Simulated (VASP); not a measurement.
# LuHf (P4/mmm) in VASP: single point with PBEsol

Aim: the single point of LuHf with PBEsol.

Program: VASP 6.6.1. These are calculated values, not measurements. Logs are shortened: lines on timing, memory, paths and dates and some standing lists are left out, and cuts for length are marked.

**1. The cell of the first run**

Symmetry: P4/mmm, No. 123, tetragonal system. Conventional cell: a = 3.231 Å, b = 3.231 Å, c = 4.570 Å, α = 90.00°, β = 90.00°, γ = 90.00°. Within 4.3 Å of Lu (site symmetry 4/mmm) lie 4 Lu at 3.23 Å and 8 Hf at 3.23 Å. Hf (site symmetry 4/mmm) has 8 Lu at 3.23 Å and 4 Hf at 3.23 Å within 4.3 Å.

**2. Single point, PBEsol**

INCAR

```
SYSTEM = LuHf
PREC = Accurate
ENCUT = 520
EDIFF = 1E-6
ISMEAR = 1
SIGMA = 0.1
LREAL = .False.
LASPH = .True.
NELM = 100
ALGO = Normal
ISIF = 2
LWAVE = .False.
LCHARG = .True.
GGA = PS
LELF = .True.
LVHAR = .True.
NBANDS = 43
```

KPOINTS

```
Automatic mesh
0
Gamma
  5 5 5
  0 0 0
```

POSCAR

```
LuHf
1.0
    4.5696008405      0.0000000000      0.0000000000
    0.0000000000      4.5696008405      0.0000000000
    0.0000000000      0.0000000000      4.5696008405
Lu Hf
2 2
Direct
    0.0000000000      0.0000000000      0.0000000000
    0.0000000000      0.5000000000      0.5000000000
    0.5000000000      0.0000000000      0.5000000000
    0.5000000000      0.5000000000      0.0000000000
```

Potentials or basis: VASP PAW PBE potentials, release 64 (Lu, Hf_pv).

Run with:

```sh
cat potpaw_PBE.64/Lu/POTCAR potpaw_PBE.64/Hf_pv/POTCAR > POTCAR
mpirun -np 1 vasp_std > vasp.out
```

OUTCAR:

```text
SYSTEM = LuHf
   PREC = Accurate
   ENCUT = 520
   EDIFF = 1E-6
   ISMEAR = 1
   LREAL = .False.
   LASPH = .True.
   NELM = 100
   ISIF = 2
   GGA = PS

 ion  position               nearest neighbor table
   1  0.000  0.000  0.000-   2 3.23   3 3.23   4 3.23   2 3.23   3 3.23   2 3.23   4 3.23   2 3.23
                             3 3.23   4 3.23   3 3.23   4 3.23
   2  0.000  0.500  0.500-   1 3.23   3 3.23   4 3.23   1 3.23   4 3.23   1 3.23   3 3.23   1 3.23
                             3 3.23   4 3.23   4 3.23   3 3.23
   3  0.500  0.000  0.500-   1 3.23   2 3.23   4 3.23   1 3.23   4 3.23   2 3.23   4 3.23   4 3.23
                             1 3.23   2 3.23   1 3.23   2 3.23
   4  0.500  0.500  0.000-   1 3.23   2 3.23   3 3.23   2 3.23   3 3.23   1 3.23   3 3.23   3 3.23
                             1 3.23   2 3.23   2 3.23   1 3.23

  LATTYP: Found a simple cubic cell.
 ALAT       =     4.5696008405

  Lattice vectors:

 A1 = (   4.5696008405,   0.0000000000,   0.0000000000)
 A2 = (   0.0000000000,   4.5696008405,   0.0000000000)
 A3 = (   0.0000000000,   0.0000000000,   4.5696008405)

Analysis of symmetry for initial positions (statically):
=====================================================================
 Subroutine PRICEL returns following result:

  LATTYP: Found a simple tetragonal cell.
 ALAT       =     3.2311957416
 C/A-ratio  =     1.4142135624

  Lattice vectors:

 A1 = (   0.0000000000,   2.2848004202,  -2.2848004202)
 A2 = (   0.0000000000,   2.2848004202,   2.2848004203)
 A3 = (   4.5696008405,   0.0000000000,   0.0000000000)

   2 primitive cells build up your supercell.

 Routine SETGRP: Setting up the symmetry group for a
 simple cubic supercell.

 Subroutine GETGRP returns: Found 16 space group operations
 (whereof 16 operations were pure point group operations)
 out of a pool of 48 trial point group operations.

The static configuration has the point symmetry D_4h.

Analysis of symmetry for dynamics (positions and initial velocities):
=====================================================================
 Subroutine PRICEL returns following result:

  LATTYP: Found a simple tetragonal cell.
 ALAT       =     3.2311957416
 C/A-ratio  =     1.4142135624

  Lattice vectors:

 A1 = (   0.0000000000,   2.2848004202,  -2.2848004202)
 A2 = (   0.0000000000,   2.2848004202,   2.2848004203)
 A3 = (   4.5696008405,   0.0000000000,   0.0000000000)

   2 primitive cells build up your supercell.

 Routine SETGRP: Setting up the symmetry group for a
 simple cubic supercell.

 Subroutine GETGRP returns: Found 16 space group operations
 (whereof 16 operations were pure point group operations)
 out of a pool of 48 trial point group operations.

The dynamic configuration has the point symmetry D_4h.

 Subroutine INISYM returns: Found 16 space group operations
 (whereof 16 operations are pure point group operations),
 and found     2 'primitive' translations

----------------------------------------------------------------------------------------

                                     Primitive cell

  volume of cell :      47.7095

  direct lattice vectors                    reciprocal lattice vectors
     0.000000000  2.284800420 -2.284800420     0.000000000  0.218837495 -0.218837495
     0.000000000  2.284800420  2.284800420     0.000000000  0.218837495  0.218837495
     4.569600840  0.000000000  0.000000000     0.218837495  0.000000000  0.000000000

  length of vectors
     3.231195742  3.231195742  4.569600840     0.309482953  0.309482953  0.218837495

  position of ions in fractional coordinates (direct lattice)
     0.000000000  0.000000000  0.000000000
     0.500000000  0.500000000  0.500000000

  ion indices of the primitive-cell ions
   primitive index   ion index
                 1           1
                 2           3

----------------------------------------------------------------------------------------

 KPOINTS: Automatic mesh

Automatic generation of k-mesh.
 Grid dimensions read from file:
 generate k-points for:    5    5    5

 Generating k-lattice:

  Cartesian coordinates                     Fractional coordinates (reciprocal lattice)
     0.043767499  0.000000000  0.000000000     0.200000000  0.000000000  0.000000000
     0.000000000  0.043767499  0.000000000     0.000000000  0.200000000  0.000000000
     0.000000000  0.000000000  0.043767499     0.000000000  0.000000000  0.200000000

  Length of vectors
     0.043767499  0.043767499  0.043767499

  Shift w.r.t. Gamma in fractional coordinates (k-lattice)
     0.000000000  0.000000000  0.000000000

 Subroutine IBZKPT returns following result:
 ===========================================

 Found     18 irreducible k-points:

 Following reciprocal coordinates:
            Coordinates               Weight
  0.000000  0.000000  0.000000      1.000000
  0.200000  0.000000  0.000000      2.000000
  0.000000  0.200000  0.000000      4.000000
  0.400000  0.000000  0.000000      2.000000
  0.000000  0.400000  0.000000      4.000000
  0.200000  0.200000  0.000000      8.000000
[... 10 lines left out ...]
  0.200000  0.400000  0.400000      8.000000
  0.400000  0.400000  0.400000      8.000000
   k-points           NKPTS =     18   k-points in BZ     NKDIM =     18   number of bands    NBANDS=     43
   number of dos      NEDOS =    301   number of ions     NIONS =      4
   total plane-waves  NPLWV =  46656
   dimension x,y,z NGX =    36 NGY =   36 NGZ =   36
   dimension x,y,z NGXF=    72 NGYF=   72 NGZF=   72
   ions per type =               2   2
   NGX,Y,Z   is equivalent  to a cutoff of  13.10, 13.10, 13.10 a.u.
   NGXF,Y,Z  is equivalent  to a cutoff of  26.19, 26.19, 26.19 a.u.
 SYSTEM =  LuHf
   PREC   = accura    normal or accurate (medium, high low for compatibility)
   ISTART =      0    job   : 0-new  1-cont  2-samecut
   ICHARG =      2    charge: 1-file 2-atom 10-const
   ISPIN  =      1    spin polarized calculation?
   LNONCOLLINEAR =      F non collinear calculations
   LSORBIT =      F    spin-orbit coupling
   LASPH  =      T    aspherical Exc in radial PAW
   ENCUT  =  520.0 eV  38.22 Ry    6.18 a.u.   8.50  8.50  8.50*2*pi/ulx,y,z
   NELM   =    100;   NELMIN=  2; NELMDL= -5     # of ELM steps
   EDIFF  = 0.1E-05   stopping-criterion for ELM
   LREAL  =      F    real-space projection
   EDIFFG = 0.1E-04   stopping-criterion for IOM
   NSW    =      0    number of steps for IOM
   IBRION =     -1    ionic relax: 0-MD 1-quasi-New 2-CG
   NFREE  =      0    steps in history (QN), initial steepest desc. (CG)
   ISIF   =      2    stress and relaxation
   ISYM   =      2    0-nonsym 1-usesym 2-fastsym
   POTIM  = 0.5000    time-step for ionic-motion
   TEBEG  =    0.0;   TEEND  =   0.0 temperature during run
   PSTRESS=    0.0 pullay stress
   NELECT =      70.0000    total number of electrons
   NUPDOWN=      -1.0000    fix difference up-down
   EMIN   =  10.00;   EMAX   =-10.00  energy-range for DOS
   EFERMI =   0.00;   METHOD = LEGACY
   ISMEAR =     1;   SIGMA  =   0.10  broadening in eV -4-tet -1-fermi 0-gaus
   EFERMI_NEDOS =   21; number of points for ismear=-14 and -15
   IALGO  =     38    algorithm
   IMIX   =      4    mixing-type and parameters
     AMIX     =   0.40;   BMIX     =  1.00
     AMIX_MAG =   1.60;   BMIX_MAG =  1.00
  volume/ion in A,a.u.               =      23.85       160.98
  Fermi-wavevector in a.u.,A,eV,Ry     =   1.476486  2.790153 29.660837  2.180010
  Thomas-Fermi vector in A             =   2.591007
   LORBIT       =      0    0 simple, 1 ext, 2 COOP (PROOUT), +10 PAW based schemes
   GGA     = PS    functional components
   LHFCALC =     F    Hartree Fock is set to
   AEXX    =    0.0000 exact exchange contribution
   IVDW    =     0    specifies the selected vdW correction
   LEPSILON=     F    determine dielectric tensor
   LRPA    =     F    only Hartree local field effects (RPA)
 non-spin polarized calculation
 Methfessel and Paxton  Order N= 1 SIGMA  =   0.10
  energy-cutoff  :      520.00
  volume of cell :       95.42
 maximum number of plane-waves:      2587
 NGX is ok and might be reduce to    36
   NGX = 17   NGY = 17   NGZ = 17

 number of electron      70.0000024 magnetization

 Free energy of the ion-electron system (eV)
  ---------------------------------------------------
  ext. energy  EPLUGINS =         0.00000000
  ---------------------------------------------------
  free energy    TOTEN  =       -30.34311816 eV

  energy without entropy =      -30.34767952  energy(sigma->0) =      -30.34463861

 E-fermi :   3.5543     XC(G=0): -11.4460

 val. band max:        3.5410567118   @ k =   0.4000   0.2000   0.0000
 cond. band min:       3.5796200531   @ k =   0.0000   0.4000   0.4000
 fundamental gap:      0.0385633413
 Fermi energy:         3.5542671170

 k-point     1 :       0.0000    0.0000    0.0000
  band No.  band energies     occupation
      1     -52.1399      2.00000
      2     -52.0909      2.00000
      3     -27.0941      2.00000
      4     -27.0941      2.00000
      5     -27.0637      2.00000
      6     -26.9627      2.00000
[... 35 lines left out ...]
     42       7.9016      0.00000
     43       8.1828      0.00000

 k-point     2 :       0.2000    0.0000    0.0000
  band No.  band energies     occupation
      1     -52.1399      2.00000
      2     -52.0909      2.00000
      3     -27.0910      2.00000
      4     -27.0910      2.00000
      5     -27.0580      2.00000
      6     -26.9655      2.00000
[... 35 lines left out ...]
     42       7.5887      0.00000
     43       8.1076      0.00000

 k-point     3 :       0.0000    0.2000    0.0000
  band No.  band energies     occupation
      1     -52.1352      2.00000
      2     -52.0956      2.00000
      3     -27.0650      2.00000
      4     -27.0643      2.00000
      5     -27.0521      2.00000
      6     -26.9704      2.00000
[... 643 lines left out ...]
      6     -27.0066      2.00000
[... 35 lines left out ...]
     42       6.0510      0.00000
     43       6.0671      0.00000

 k-point    18 :       0.4000    0.4000    0.4000
  band No.  band energies     occupation
      1     -52.1175      2.00000
      2     -52.1128      2.00000
      3     -27.1376      2.00000
      4     -27.1090      2.00000
      5     -27.0276      2.00000
      6     -27.0204      2.00000
[... 35 lines left out ...]
     42       5.4167     -0.00000
     43       5.6124      0.00000

------------------------ aborting loop because EDIFF is reached ----------------------------------------

  FORCE on cell =-STRESS in cart. coord.  units (eV):
  Direction    XX          YY          ZZ          XY          YZ          ZX
  --------------------------------------------------------------------------------------
  -------------------------------------------------------------------------------------
  Total        0.5455535     -0.3006860     -0.3006860     -0.0000000     -0.0000000     -0.0000000
  in kB        9.1603726     -5.0488103     -5.0488103     -0.0000000     -0.0000000     -0.0000000
  external PRESSURE =      -0.3124160 kB  Pullay stress =       0.0000000 kB

 VOLUME and BASIS-vectors are now :
 -----------------------------------------------------------------------------
  energy-cutoff  :      520.00
  volume of cell :       95.42
      direct lattice vectors                 reciprocal lattice vectors
     4.569600840  0.000000000  0.000000000     0.218837495  0.000000000  0.000000000
     0.000000000  4.569600840  0.000000000     0.000000000  0.218837495  0.000000000
     0.000000000  0.000000000  4.569600840     0.000000000  0.000000000  0.218837495

 POSITION                                       TOTAL-FORCE (eV/Angst)
 -----------------------------------------------------------------------------------
      0.00000      0.00000      0.00000         0.000000     -0.000000      0.000000
      0.00000      2.28480      2.28480         0.000000      0.000000      0.000000
      2.28480      0.00000      2.28480        -0.000000     -0.000000     -0.000000
      2.28480      2.28480      0.00000        -0.000000      0.000000      0.000000
 -----------------------------------------------------------------------------------
    total drift:                               -0.000000      0.000000      0.000000

  FREE ENERGIE OF THE ION-ELECTRON SYSTEM (eV)
  ---------------------------------------------------
  free  energy   TOTEN  =       -30.3431181600 eV

  energy  without entropy=      -30.3476795242  energy(sigma->0) =      -30.34463861
```

Wall time 51 s (1 thread of AMD EPYC 9R45 (Zen 5), shared host); peak memory 0.22 GiB.

Results:

| Property | Result |
| --- | --- |
| Free energy | -30.3431 eV |
| Pressure | 0.0 GPa |
| Band gap on the k mesh | zero (bands 35 and 36 overlap by 0.47 eV) |

Caveat: the PAW data sets were made with another functional, which shifts forces and pressure a little; spin-orbit coupling is left out, which moves the levels of the heavy elements.

The gap in the log of VASP goes by the Fermi energy; the results here count the filled bands.